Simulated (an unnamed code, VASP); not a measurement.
## V2NO2 in two plane-wave programs

Wanted: the spread between two codes on one cell, functional and k mesh. The cell is taken from a series of runs on this material, whose earlier steps may have relaxed, scaled, displaced or heated it; both programs get it as it stands.

Program: the unnamed code. Level of theory: plane waves, with VASP 6.6.1 beside it; PBEsol. Results are calculated unless marked as measured.

### Step 1. Starting point

The cell holds 5 atoms: 1 N, 2 V and 2 O. Cell: a = 2.871 Å, b = 2.871 Å, c = 32.600 Å, α = 90.0°, β = 90.0°, γ = 120.0°. Vacuum lies along c.

Coordinates:

```
N V O
1.0
     2.87143    0.00000    0.00000
    -1.43572    2.48673    0.00000
     0.00000    0.00000   32.60000
N V O
1 2 2
Direct
  0.00000 0.00000 0.30675
  0.33333 0.66667 0.34178
  0.66667 0.33333 0.27172
  0.66667 0.33333 0.37233
  0.33333 0.66667 0.24116
```

### Step 2. VASP: zone-centre phonons, PBEsol

Second derivatives magnify differences that forces hide, and they need a tight electronic threshold.

Lines of VASP's logs that name or quote its potential files are left out.

Input file INCAR:

```
SYSTEM = V2NO2
PREC = Accurate
ENCUT = 600
EDIFF = 1E-08
NELM = 120
ISMEAR = 1
SIGMA = 0.2
LREAL = .FALSE.
ALGO = Normal
GGA = PS
NBANDS = 27
LASPH = .TRUE.
LORBIT = 11
LWAVE = .FALSE.
LCHARG = .FALSE.
ISIF = 2
IBRION = 8
GGA_COMPAT = .FALSE.
NELMDL = -8
KPAR = 2
```

Input file POSCAR:

```
V2NO2
1.0
    2.8714334083      0.0000000000      0.0000000000
   -1.4357167041      2.4867342769      0.0000000000
    0.0000000000      0.0000000000     32.6000000000
N V O
1 2 2
Direct
    0.0000000000      0.0000000000      0.3067484663
    0.3333333333      0.6666666667      0.3417799602
    0.6666666667      0.3333333333      0.2717169724
    0.6666666667      0.3333333333      0.3723333869
    0.3333333333      0.6666666667      0.2411635456
```

Input file KPOINTS:

```
Automatic mesh
0
Gamma
18 18 1
0 0 0
```

PAW data sets: N, V_sv and O (PBE family, release 64).

On the command line:

```sh
$ mpirun -np 2 vasp_std
```

Numbers of over 12 decimals in the logs are rounded to 6 here.

The program printed:

```text
[banner, memory and clock lines left out]
running    2 mpi-ranks, on    1 nodes
 distrk:  each k-point on    1 cores,    2 groups
 distr:  one band on    1 cores,    1 groups

 POSCAR found type information on POSCAR N V O
 POSCAR found :  3 types and       5 ions
|                                                                             |
|               ----> ADVICE to this user running VASP <----                  |
|                                                                             |
|     You enforced a specific xc type in the INCAR file but a different       |
|     [... a line on the potential file left out ...]
|     I HOPE YOU KNOW WHAT YOU ARE DOING!                                     |
|                                                                             |

 LDA part: xc-table for (Slater+PW92), standard interpolation
 POSCAR, INCAR and KPOINTS ok, starting setup
 FFT: planning ... GRIDC
 FFT: planning ... GRID_SOFT
 FFT: planning ... GRID
 WAVECAR not read
 entering main loop
       N       E                     dE             d eps       ncg     rms          rms(c)
DAV:   1     0.510453599130E+03    0.51045E+03   -0.25408E+04  2638   0.147E+03
DAV:   2    -0.130369515016E+01   -0.51176E+03   -0.50280E+03  2427   0.419E+02
DAV:   3    -0.586518266923E+02   -0.57348E+02   -0.56512E+02  2330   0.138E+02
DAV:   4    -0.603797052324E+02   -0.17279E+01   -0.17178E+01  2518   0.254E+01
DAV:   5    -0.604124083910E+02   -0.32703E-01   -0.32603E-01  2488   0.302E+00
DAV:   6    -0.604129312044E+02   -0.52281E-03   -0.52261E-03  2801   0.429E-01
DAV:   7    -0.604129432901E+02   -0.12086E-04   -0.12084E-04  2570   0.481E-02
DAV:   8    -0.604129436134E+02   -0.32330E-06   -0.32340E-06  2641   0.836E-03    0.487E+01
DAV:   9    -0.514206623066E+02    0.89923E+01   -0.13363E+02  2121   0.905E+01    0.216E+01
DAV:  10    -0.517087866757E+02   -0.28812E+00   -0.12522E+02  2533   0.833E+01    0.236E+01
DAV:  11    -0.475781801850E+02    0.41306E+01   -0.11998E+01  2249   0.327E+01    0.453E+00
DAV:  12    -0.473791662665E+02    0.19901E+00   -0.26007E+00  2330   0.994E+00    0.149E+00
DAV:  13    -0.473716542567E+02    0.75120E-02   -0.10203E-01  2346   0.257E+00    0.906E-01
DAV:  14    -0.473666141626E+02    0.50401E-02   -0.65768E-02  2207   0.149E+00    0.831E-01
[...]
DAV:  26    -0.473657242180E+02   -0.30098E-05   -0.32479E-07  1986   0.290E-03    0.962E-04
DAV:  27    -0.473657261758E+02   -0.19578E-05   -0.15612E-07  2124   0.296E-03    0.877E-04
DAV:  28    -0.473657269739E+02   -0.79805E-06   -0.33065E-08  1794   0.113E-03    0.176E-04
DAV:  29    -0.473657274606E+02   -0.48677E-06   -0.82003E-09  1350   0.427E-04    0.923E-05
DAV:  30    -0.473657276426E+02   -0.18201E-06   -0.85049E-10  1109   0.236E-04    0.178E-04
DAV:  31    -0.473657277823E+02   -0.13966E-06   -0.27576E-09  1097   0.362E-04    0.151E-04
DAV:  32    -0.473657277930E+02   -0.10697E-07   -0.45270E-10  1071   0.226E-04    0.611E-05
DAV:  33    -0.473657277990E+02   -0.60400E-08   -0.12928E-10  1062   0.118E-04
   1 F= -.47365728E+02 E0= -.47365112E+02  d E =-.184645E-02
 Linear response reoptimize wavefunctions to high precision
DAV:   1    -0.473657278067E+02   -0.76971E-08    0.17987E-10  1080   0.619E-05
DAV:   2    -0.473657278066E+02    0.87311E-10    0.27616E-10  1068   0.259E-05
 Linear response DOF=           6
 Linear response progress:
  Degree of freedom:   1/  6
       N       E                     dE             d eps       ncg     rms          rms(c)
RMM:   1    -0.242443343097E+00   -0.24244E+00    0.61405E-02 10637   0.254E+00
RMM:   2    -0.226915990703E+00    0.15527E-01   -0.24054E-02  8150   0.718E-01    0.271E-01
RMM:   3    -0.228259197679E+00   -0.13432E-02   -0.48457E-03  8544   0.254E-01    0.141E-01
RMM:   4    -0.229638895594E+00   -0.13797E-02   -0.87165E-04  8227   0.141E-01    0.308E-02
[...]
RMM:   8    -0.272011779324E+00    0.34827E-04   -0.57386E-06  3306   0.123E-02    0.614E-03
RMM:   9    -0.271996313245E+00    0.15466E-04   -0.34429E-07  3638   0.420E-03    0.228E-03
RMM:  10    -0.271996783218E+00   -0.46997E-06   -0.91116E-07  3691   0.176E-03    0.162E-03
RMM:  11    -0.271998752632E+00   -0.19694E-05    0.47845E-08  3408   0.148E-03    0.903E-04
RMM:  12    -0.271998364074E+00    0.38856E-06   -0.35570E-07  3471   0.757E-04    0.272E-04
RMM:  13    -0.271998624066E+00   -0.25999E-06    0.30566E-08  3693   0.393E-04    0.759E-05
RMM:  14    -0.271998505628E+00    0.11844E-06    0.81663E-08  3617   0.172E-04    0.512E-05
RMM:  15    -0.271998399758E+00    0.10587E-06   -0.20308E-08  3402   0.212E-04    0.702E-05
RMM:  16    -0.271998451674E+00   -0.51916E-07    0.28616E-08  3724   0.272E-04    0.298E-05
RMM:  17    -0.271998505052E+00   -0.53378E-07   -0.15457E-08  3565   0.145E-04    0.221E-05
RMM:  18    -0.271998489910E+00    0.15142E-07    0.26283E-08  3715   0.110E-04    0.923E-06
RMM:  19    -0.271998495486E+00   -0.55760E-08   -0.40269E-08  3696   0.924E-05    0.298E-06
 first order change of Fermi-energy  -0.16944E-03
 force on displaced ion       1 direction 3 :  -0.000   0.000 -20.084
 Linear response progress:
  Degree of freedom:   3/  6
       N       E                     dE             d eps       ncg     rms          rms(c)
RMM:   1    -0.108009153521E+01   -0.10801E+01   -0.19092E+01  9352   0.706E+01
[...]
RMM:  22    -0.962685763056E+00    0.78131E-07   -0.16458E-07 16305   0.138E-04    0.992E-06
RMM:  23    -0.962685678414E+00    0.84642E-07   -0.67643E-08 16894   0.135E-04    0.223E-06
RMM:  24    -0.962685669841E+00    0.85727E-08   -0.11523E-07 18330   0.127E-04    0.989E-07
RMM:  25    -0.962685666876E+00    0.29647E-08   -0.78048E-08 12995   0.124E-04    0.988E-07
 first order change of Fermi-energy  -0.12822E-03
 force on displaced ion       2 direction 1 :  -8.709  -0.001   0.001
 Linear response progress:
  Degree of freedom:   4/  6
       N       E                     dE             d eps       ncg     rms          rms(c)
RMM:   1    -0.130252495759E+01   -0.13025E+01   -0.19183E+01  2117   0.709E+01
RMM:   2    -0.118341492486E+01    0.11911E+00   -0.29642E-01  2866   0.445E+00    0.227E-01
RMM:   3    -0.118638907745E+01   -0.29742E-02   -0.33009E-02  3241   0.120E+00    0.224E-01
RMM:   4    -0.118672609330E+01   -0.33702E-03   -0.28533E-03  3238   0.350E-01    0.496E-01
RMM:   5    -0.118488978928E+01    0.18363E-02   -0.50516E-04  3054   0.260E-01    0.169E-01
RMM:   6    -0.118359346101E+01    0.12963E-02   -0.30558E-04  3176   0.175E-01    0.526E-02
RMM:   7    -0.118338078005E+01    0.21268E-03   -0.11308E-05  3758   0.635E-02    0.284E-02
RMM:   8    -0.118307293793E+01    0.30784E-03   -0.55010E-05  3629   0.305E-02    0.324E-02
RMM:   9    -0.118302833957E+01    0.44598E-04    0.56199E-05  3476   0.213E-02    0.412E-03
RMM:  10    -0.118303203152E+01   -0.36920E-05    0.26915E-05  3731   0.864E-03    0.227E-03
RMM:  11    -0.118304655868E+01   -0.14527E-04    0.45422E-06  3496   0.473E-03    0.139E-03
RMM:  12    -0.118305366165E+01   -0.71030E-05    0.15733E-06  3510   0.387E-03    0.110E-03
RMM:  13    -0.118306007140E+01   -0.64098E-05    0.86422E-06  3391   0.268E-03    0.557E-04
RMM:  14    -0.118306249617E+01   -0.24248E-05    0.65724E-06  3476   0.217E-03    0.379E-04
RMM:  15    -0.118306425189E+01   -0.17557E-05    0.10253E-06  3577   0.878E-04    0.196E-04
RMM:  16    -0.118306568240E+01   -0.14305E-05   -0.35422E-07  3821   0.731E-04    0.118E-04
RMM:  17    -0.118306566872E+01    0.13683E-07   -0.18695E-07  3551   0.434E-04    0.485E-05
RMM:  18    -0.118306568331E+01   -0.14592E-07    0.16410E-08  3817   0.279E-04    0.258E-05
RMM:  19    -0.118306574761E+01   -0.64302E-07    0.43403E-08  3825   0.200E-04    0.244E-05
RMM:  20    -0.118306574282E+01    0.47880E-08    0.45945E-09  3797   0.191E-04    0.150E-05
 first order change of Fermi-energy   0.44248E+01
 force on displaced ion       2 direction 3 :   0.000   0.000 -21.449
 Linear response progress:
  Degree of freedom:   5/  6
       N       E                     dE             d eps       ncg     rms          rms(c)
RMM:   1    -0.363068100668E+00   -0.36307E+00    0.24294E-01 19496   0.330E+00
RMM:   2    -0.350966771915E+00    0.12101E-01   -0.27972E-02 13352   0.798E-01    0.253E-01
RMM:   3    -0.352827689260E+00   -0.18609E-02   -0.62311E-03 15770   0.257E-01    0.141E-01
RMM:   4    -0.354289698705E+00   -0.14620E-02   -0.59360E-04 14927   0.124E-01    0.435E-02
RMM:   5    -0.354916060918E+00   -0.62636E-03   -0.28027E-04 13802   0.109E-01    0.253E-01
RMM:   6    -0.354574050095E+00    0.34201E-03   -0.13132E-04 13060   0.891E-02    0.890E-03
RMM:   7    -0.354492834363E+00    0.81216E-04   -0.28949E-05 16811   0.224E-02    0.443E-03
RMM:   8    -0.354479200150E+00    0.13634E-04   -0.29458E-06 15702   0.657E-03    0.226E-03
RMM:   9    -0.354475819312E+00    0.33808E-05   -0.59479E-07 15582   0.245E-03    0.172E-03
RMM:  10    -0.354477127376E+00   -0.13081E-05    0.14679E-07 15507   0.153E-03    0.727E-04
RMM:  11    -0.354478489435E+00   -0.13621E-05   -0.11968E-08 16564   0.827E-04    0.236E-04
RMM:  12    -0.354479312542E+00   -0.82311E-06   -0.24833E-08 16240   0.420E-04    0.776E-05
RMM:  13    -0.354479668766E+00   -0.35622E-06    0.39020E-09 16301   0.214E-04    0.446E-05
RMM:  14    -0.354479664985E+00    0.37805E-08    0.49457E-08 16176   0.130E-04    0.120E-05
 first order change of Fermi-energy   0.19444E-04
 force on displaced ion       4 direction 1 :  -7.045  -0.001   0.001
 Linear response progress:
  Degree of freedom:   6/  6
       N       E                     dE             d eps       ncg     rms          rms(c)
RMM:   1    -0.418085253677E+00   -0.41809E+00    0.24797E-01  4163   0.319E+00
RMM:   2    -0.404815458236E+00    0.13270E-01   -0.20987E-02  3073   0.784E-01    0.489E-01
RMM:   3    -0.406282362136E+00   -0.14669E-02   -0.48976E-03  3283   0.285E-01    0.376E-01
RMM:   4    -0.422424333619E+00   -0.16142E-01   -0.97208E-03  4276   0.677E-01    0.162E+00
RMM:   5    -0.407638693716E+00    0.14786E-01   -0.78745E-03  3634   0.535E-01    0.101E-01
RMM:   6    -0.406897732529E+00    0.74096E-03   -0.68618E-04  3050   0.149E-01    0.711E-02
RMM:   7    -0.406622487783E+00    0.27524E-03   -0.10160E-04  3396   0.630E-02    0.334E-02
RMM:   8    -0.406480257153E+00    0.14223E-03   -0.14523E-05  3245   0.339E-02    0.145E-02
RMM:   9    -0.406441080706E+00    0.39176E-04   -0.48815E-06  3615   0.156E-02    0.669E-03
RMM:  10    -0.406414551782E+00    0.26529E-04   -0.93563E-08  3767   0.578E-03    0.228E-03
RMM:  11    -0.406376307807E+00    0.38244E-04    0.16140E-06  3191   0.418E-03    0.110E-03
RMM:  12    -0.406361963877E+00    0.14344E-04    0.14007E-07  3258   0.260E-03    0.860E-04
RMM:  13    -0.406333403657E+00    0.28560E-04    0.10106E-06  3405   0.276E-03    0.567E-04
RMM:  14    -0.406325901669E+00    0.75020E-05    0.10694E-07  3321   0.166E-03    0.403E-04
RMM:  15    -0.406321972313E+00    0.39294E-05   -0.47470E-07  3481   0.107E-03    0.291E-04
RMM:  16    -0.406320087386E+00    0.18849E-05    0.19601E-07  3572   0.506E-04    0.131E-04
RMM:  17    -0.406319318236E+00    0.76915E-06   -0.20473E-07  3403   0.437E-04    0.584E-05
RMM:  18    -0.406319194492E+00    0.12374E-06   -0.89000E-08  3659   0.215E-04    0.420E-05
RMM:  19    -0.406319021764E+00    0.17273E-06   -0.39606E-08  3702   0.148E-04    0.234E-05
RMM:  20    -0.406318961479E+00    0.60285E-07   -0.40973E-08  3677   0.127E-04    0.131E-05
RMM:  21    -0.406318896311E+00    0.65168E-07   -0.37946E-08  3679   0.103E-04    0.101E-05
RMM:  22    -0.406318882026E+00    0.14285E-07   -0.14617E-08  3719   0.723E-05    0.309E-06
RMM:  23    -0.406318891220E+00   -0.91939E-08   -0.21339E-08  3718   0.690E-05    0.282E-06
 first order change of Fermi-energy  -0.28438E+01
 force on displaced ion       4 direction 3 :   0.000  -0.000 -15.801
 Linear response finished
```

Hardware: 2 MPI ranks of Intel Xeon 6975P-C (Granite Rapids), shared host.

(Continued in part 2 of 3.)

[Lines on the potential files, build, host, timing and source positions are cut from VASP's logs without a mark.]

[Logs are printed without paths, hosts, clocks, repeated set-up lines and the standing remarks that a program may print on its own settings, such as how far it seeks lower states.]

[Hosts, paths, dates, database ids (printed as entryN), source tags and the programs' standing remarks are cut or masked in the printed files.]

[VASP runs that did not converge can be left out without a line of their own.]
